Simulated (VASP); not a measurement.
# Al2BiSb (R3m) in VASP: single point with PBE

Aim: the single point of Al2BiSb with PBE.

Everything below comes from runs of VASP 6.6.1. Logs are shortened: lines on timing, memory, paths and dates and some standing lists are left out, and cuts for length are marked.

### Step 1. The cell of the first run

Symmetry: R3m, No. 160, trigonal system. The conventional cell has a = 4.434 Å, b = 4.434 Å, c = 21.704 Å, α = 90.00°, β = 90.00°, γ = 120.00°. Within 3.5 Å of Sb (site symmetry 3m) lie 4 Al at 2.68 to 2.70 Å. Within 3.6 Å of Bi (site symmetry 3m) lie 4 Al at 2.73 to 2.75 Å. Within 3.6 Å of Al (site symmetry 3m) lie 3 Sb at 2.70 Å and 1 Bi at 2.75 Å. Al (site symmetry 3m) has 1 Sb at 2.68 Å and 3 Bi at 2.73 Å within 3.5 Å.

### Step 2. Single point, PBE

The input, INCAR:

```
SYSTEM = Al2BiSb
PREC = Accurate
ENCUT = 500
EDIFF = 1E-6
ISMEAR = 0
SIGMA = 0.01
LREAL = .False.
LASPH = .True.
NELM = 120
ALGO = Normal
ISIF = 2
LWAVE = .False.
LCHARG = .True.
GGA = PE
LELF = .True.
LVHAR = .True.
NBANDS = 21
GGA_COMPAT = .False.
```

The input, KPOINTS:

```
regular mesh
0
Gamma
  4 4 4
  0 0 0
```

The input, POSCAR:

```
Al2BiSb
1.0
    2.2170544138      1.2800169626      7.2345998836
   -2.2170544138      1.2800169626      7.2345998836
    0.0000000000     -2.5600339252      7.2345998836
Sb Bi Al
1 1 2
Direct
   -0.0002500415     -0.0002500415     -0.0002500415
    0.5001982749      0.5001982749      0.5001982749
    0.6268946883      0.6268946883      0.6268946883
    0.1231570785      0.1231570785      0.1231570785
```

Potentials or basis: VASP PAW PBE potentials, release 64 (Sb, Bi_d, Al).

Command:

```sh
cat potpaw_PBE.64/Sb/POTCAR potpaw_PBE.64/Bi_d/POTCAR potpaw_PBE.64/Al/POTCAR > POTCAR
mpirun -np 1 vasp_std > vasp.out
```

OUTCAR:

```text
SYSTEM = Al2BiSb
   PREC = Accurate
   ENCUT = 500
   EDIFF = 1E-6
   ISMEAR = 0
   LREAL = .False.
   LASPH = .True.
   NELM = 120
   ISIF = 2
   GGA = PE

 ion  position               nearest neighbor table
   1  1.000  1.000  1.000-   4 2.68   3 2.70   3 2.70   3 2.70
   2  0.500  0.500  0.500-   4 2.73   4 2.73   4 2.73   3 2.75
   3  0.627  0.627  0.627-   1 2.70   1 2.70   1 2.70   2 2.75
   4  0.123  0.123  0.123-   1 2.68   2 2.73   2 2.73   2 2.73

  LATTYP: Found a trigonal (rhomboedric) cell.
 ALAT       =     7.6741911088
 COS(alpha) =     0.8330765009

  Lattice vectors:

 A1 = (   2.2170544138,   1.2800169626,   7.2345998836)
 A2 = (  -2.2170544138,   1.2800169626,   7.2345998836)
 A3 = (   0.0000000000,  -2.5600339252,   7.2345998836)

Analysis of symmetry for initial positions (statically):
=====================================================================
 Subroutine PRICEL returns:
 Original cell was already a primitive cell.

 Routine SETGRP: Setting up the symmetry group for a
 trigonal (rhombohedral) supercell.

 Subroutine GETGRP returns: Found  6 space group operations
 (whereof  6 operations were pure point group operations)
 out of a pool of 12 trial point group operations.

The static configuration has the point symmetry C_3v.

Analysis of symmetry for dynamics (positions and initial velocities):
=====================================================================
 Subroutine PRICEL returns:
 Original cell was already a primitive cell.

 Routine SETGRP: Setting up the symmetry group for a
 trigonal (rhombohedral) supercell.

 Subroutine GETGRP returns: Found  6 space group operations
 (whereof  6 operations were pure point group operations)
 out of a pool of 12 trial point group operations.

The dynamic configuration has the point symmetry C_3v.

 Subroutine INISYM returns: Found  6 space group operations
 (whereof  6 operations are pure point group operations),
 and found     1 'primitive' translations

----------------------------------------------------------------------------------------

                                     Primitive cell

  volume of cell :     123.1850

  direct lattice vectors                    reciprocal lattice vectors
     2.217054414  1.280016963  7.234599884     0.225524460  0.130206608  0.046074882
    -2.217054414  1.280016963  7.234599884    -0.225524460  0.130206608  0.046074882
     0.000000000 -2.560033925  7.234599884     0.000000000 -0.260413216  0.046074882

  length of vectors
     7.674191109  7.674191109  7.674191109     0.264457818  0.264457818  0.264457818

  position of ions in fractional coordinates (direct lattice)
     0.999749958  0.999749958  0.999749958
     0.500198275  0.500198275  0.500198275
     0.626894688  0.626894688  0.626894688
     0.123157079  0.123157079  0.123157079

  ion indices of the primitive-cell ions
   primitive index   ion index
                 1           1
                 2           2
                 3           3
                 4           4

----------------------------------------------------------------------------------------

 KPOINTS: regular mesh

Automatic generation of k-mesh.
 Grid dimensions read from file:
 generate k-points for:    4    4    4

 Generating k-lattice:

  Cartesian coordinates                     Fractional coordinates (reciprocal lattice)
     0.056381115  0.032551652  0.011518720     0.250000000  0.000000000 -0.000000000
    -0.056381115  0.032551652  0.011518720     0.000000000  0.250000000 -0.000000000
     0.000000000 -0.065103304  0.011518720    -0.000000000 -0.000000000  0.250000000

  Length of vectors
     0.066114455  0.066114455  0.066114455

  Shift w.r.t. Gamma in fractional coordinates (k-lattice)
     0.000000000  0.000000000  0.000000000

 Subroutine IBZKPT returns following result:
 ===========================================

 Found     13 irreducible k-points:

 Following reciprocal coordinates:
            Coordinates               Weight
  0.000000  0.000000  0.000000      1.000000
  0.250000 -0.000000  0.000000      6.000000
  0.500000 -0.000000  0.000000      3.000000
  0.250000  0.250000  0.000000      6.000000
  0.500000  0.250000  0.000000     12.000000
 -0.250000  0.250000  0.000000      6.000000
  0.500000  0.500000  0.000000      3.000000
  0.250000  0.250000  0.250000      2.000000
  0.500000  0.250000  0.250000      6.000000
 -0.250000  0.250000  0.250000      6.000000
  0.500000  0.500000  0.250000      6.000000
 -0.250000  0.500000  0.250000      6.000000
  0.500000  0.500000  0.500000      1.000000
   k-points           NKPTS =     13   k-points in BZ     NKDIM =     13   number of bands    NBANDS=     21
   number of dos      NEDOS =    301   number of ions     NIONS =      4
   total plane-waves  NPLWV = 175616
   dimension x,y,z NGX =    56 NGY =   56 NGZ =   56
   dimension x,y,z NGXF=   112 NGYF=  112 NGZF=  112
   ions per type =               1   1   2
   NGX,Y,Z   is equivalent  to a cutoff of  12.13, 12.13, 12.13 a.u.
   NGXF,Y,Z  is equivalent  to a cutoff of  24.26, 24.26, 24.26 a.u.
 SYSTEM =  Al2BiSb
   PREC   = accura    normal or accurate (medium, high low for compatibility)
   ISTART =      0    job   : 0-new  1-cont  2-samecut
   ICHARG =      2    charge: 1-file 2-atom 10-const
   ISPIN  =      1    spin polarized calculation?
   LNONCOLLINEAR =      F non collinear calculations
   LSORBIT =      F    spin-orbit coupling
   LASPH  =      T    aspherical Exc in radial PAW
   ENCUT  =  500.0 eV  36.75 Ry    6.06 a.u.  13.99 13.99 13.99*2*pi/ulx,y,z
   NELM   =    120;   NELMIN=  2; NELMDL= -5     # of ELM steps
   EDIFF  = 0.1E-05   stopping-criterion for ELM
   LREAL  =      F    real-space projection
   EDIFFG = 0.1E-04   stopping-criterion for IOM
   NSW    =      0    number of steps for IOM
   IBRION =     -1    ionic relax: 0-MD 1-quasi-New 2-CG
   NFREE  =      0    steps in history (QN), initial steepest desc. (CG)
   ISIF   =      2    stress and relaxation
   ISYM   =      2    0-nonsym 1-usesym 2-fastsym
   POTIM  = 0.5000    time-step for ionic-motion
   TEBEG  =    0.0;   TEEND  =   0.0 temperature during run
   PSTRESS=    0.0 pullay stress
   NELECT =      26.0000    total number of electrons
   NUPDOWN=      -1.0000    fix difference up-down
   EMIN   =  10.00;   EMAX   =-10.00  energy-range for DOS
   EFERMI =   0.00;   METHOD = LEGACY
   ISMEAR =     0;   SIGMA  =   0.01  broadening in eV -4-tet -1-fermi 0-gaus
   EFERMI_NEDOS =   21; number of points for ismear=-14 and -15
   IALGO  =     38    algorithm
   IMIX   =      4    mixing-type and parameters
     AMIX     =   0.40;   BMIX     =  1.00
     AMIX_MAG =   1.60;   BMIX_MAG =  1.00
  volume/ion in A,a.u.               =      30.80       207.82
  Fermi-wavevector in a.u.,A,eV,Ry     =   0.974720  1.841954 12.926618  0.950080
  Thomas-Fermi vector in A             =   2.105203
   LORBIT       =      0    0 simple, 1 ext, 2 COOP (PROOUT), +10 PAW based schemes
   GGA     = PE    functional components
   LHFCALC =     F    Hartree Fock is set to
   AEXX    =    0.0000 exact exchange contribution
   IVDW    =     0    specifies the selected vdW correction
   LEPSILON=     F    determine dielectric tensor
   LRPA    =     F    only Hartree local field effects (RPA)
 non-spin polarized calculation
 Gauss-broadening in eV      SIGMA  =   0.01
  energy-cutoff  :      500.00
  volume of cell :      123.19
 maximum number of plane-waves:      3151
   NGX = 27   NGY = 27   NGZ = 27

 number of electron      25.9999997 magnetization

 Free energy of the ion-electron system (eV)
  ---------------------------------------------------
  ext. energy  EPLUGINS =         0.00000000
  ---------------------------------------------------
  free energy    TOTEN  =       -15.53175193 eV

  energy without entropy =      -15.53175193  energy(sigma->0) =      -15.53175193

 E-fermi :   4.8282     XC(G=0):  -8.5796

 val. band max:        4.7160190816   @ k =   0.0000   0.0000   0.0000
 cond. band min:       5.1044628118   @ k =   0.0000   0.0000   0.0000
 fundamental gap:      0.3884437301
 Fermi energy:         4.8281574882

 k-point     1 :       0.0000    0.0000    0.0000
  band No.  band energies     occupation
      1     -17.3650      2.00000
      2     -17.3512      2.00000
      3     -17.3512      2.00000
      4     -17.3177      2.00000
      5     -17.3177      2.00000
      6      -6.7499      2.00000
[... 13 lines left out ...]
     20       8.3345      0.00000
     21      10.6587      0.00000

 k-point     2 :       0.2500   -0.0000    0.0000
  band No.  band energies     occupation
      1     -17.3619      2.00000
      2     -17.3524      2.00000
      3     -17.3475      2.00000
      4     -17.3191      2.00000
      5     -17.3146      2.00000
      6      -6.3594      2.00000
[... 13 lines left out ...]
     20       9.8198      0.00000
     21      10.6617      0.00000

 k-point     3 :       0.5000   -0.0000    0.0000
  band No.  band energies     occupation
      1     -17.3613      2.00000
      2     -17.3514      2.00000
      3     -17.3447      2.00000
      4     -17.3201      2.00000
      5     -17.3104      2.00000
      6      -5.8179      2.00000
[... 13 lines left out ...]
     20      10.0758      0.00000
     21      10.3774      0.00000
[... 193 lines left out ...]
 k-point    12 :      -0.2500    0.5000    0.2500
  band No.  band energies     occupation
      1     -17.3575      2.00000
      2     -17.3529      2.00000
      3     -17.3463      2.00000
      4     -17.3182      2.00000
      5     -17.3130      2.00000
      6      -5.8188      2.00000
[... 13 lines left out ...]
     20      10.1947      0.00000
     21      10.3125      0.00000

 k-point    13 :       0.5000    0.5000    0.5000
  band No.  band energies     occupation
      1     -17.3651      2.00000
      2     -17.3513      2.00000
      3     -17.3513      2.00000
      4     -17.3178      2.00000
      5     -17.3178      2.00000
      6      -6.5908      2.00000
[... 13 lines left out ...]
     20       9.5414      0.00000
     21      10.1057      0.00000

------------------------ aborting loop because EDIFF is reached ----------------------------------------

  FORCE on cell =-STRESS in cart. coord.  units (eV):
  Direction    XX          YY          ZZ          XY          YZ          ZX
  --------------------------------------------------------------------------------------
  -------------------------------------------------------------------------------------
  Total        1.2542695      1.2542695      0.7140590      0.0000000      0.0000000      0.0000000
  in kB       16.3133666     16.3133666      9.2872436      0.0000000      0.0000000      0.0000000
  external PRESSURE =      13.9713256 kB  Pullay stress =       0.0000000 kB

 VOLUME and BASIS-vectors are now :
 -----------------------------------------------------------------------------
  energy-cutoff  :      500.00
  volume of cell :      123.19
      direct lattice vectors                 reciprocal lattice vectors
     2.217054414  1.280016963  7.234599884     0.225524460  0.130206608  0.046074882
    -2.217054414  1.280016963  7.234599884    -0.225524460  0.130206608  0.046074882
     0.000000000 -2.560033925  7.234599884     0.000000000 -0.260413216  0.046074882

 POSITION                                       TOTAL-FORCE (eV/Angst)
 -----------------------------------------------------------------------------------
      0.00000      0.00000     21.69837         0.000000      0.000000     -0.012265
      0.00000      0.00000     10.85620         0.000000      0.000000      0.008182
      0.00000      0.00000     13.60600         0.000000     -0.000000     -0.004307
      0.00000      0.00000      2.67298         0.000000     -0.000000      0.008390
 -----------------------------------------------------------------------------------
    total drift:                                0.000000      0.000000      0.000297

  FREE ENERGIE OF THE ION-ELECTRON SYSTEM (eV)
  ---------------------------------------------------
  free  energy   TOTEN  =       -15.5317519294 eV

  energy  without entropy=      -15.5317519294  energy(sigma->0) =      -15.53175193
```

Run time: 76 s. Hardware: 1 thread of Intel Xeon 8481C, shared host; peak memory 0.43 GiB.

Results:

```
Free energy            : -15.5318 eV
Pressure               : 1.4 GPa
Largest force          : 0.012 eV/Å
Band gap on the k mesh : 0.39 eV
```

Forces on the atoms (eV/Å):
```
Sb   0.000  0.000 -0.012
Bi   0.000  0.000  0.008
Al   0.000  0.000 -0.004
Al   0.000  0.000  0.008
```

Levels at points of the mesh, in eV from the valence-band top:
```tsv
k point	band 10	band 11	band 12	band 13	band 14	band 15	band 16	band 17
(0.00, 0.00, 0.00)	-1.06	-0.07	0.00	0.00	0.39	0.86	2.88	2.88
(0.50, 0.00, 0.00)	-2.80	-2.66	-1.92	-1.53	1.57	1.87	3.91	4.05
(0.50, 0.50, 0.00)	-2.28	-2.24	-0.98	-0.95	0.75	1.08	1.36	3.59
(0.50, 0.50, 0.50)	-0.87	-0.87	-0.37	-0.37	1.16	1.23	3.42	3.42
```

Caveat: spin-orbit coupling is left out, which moves the levels of the heavy elements. A k mesh can miss the band edges.
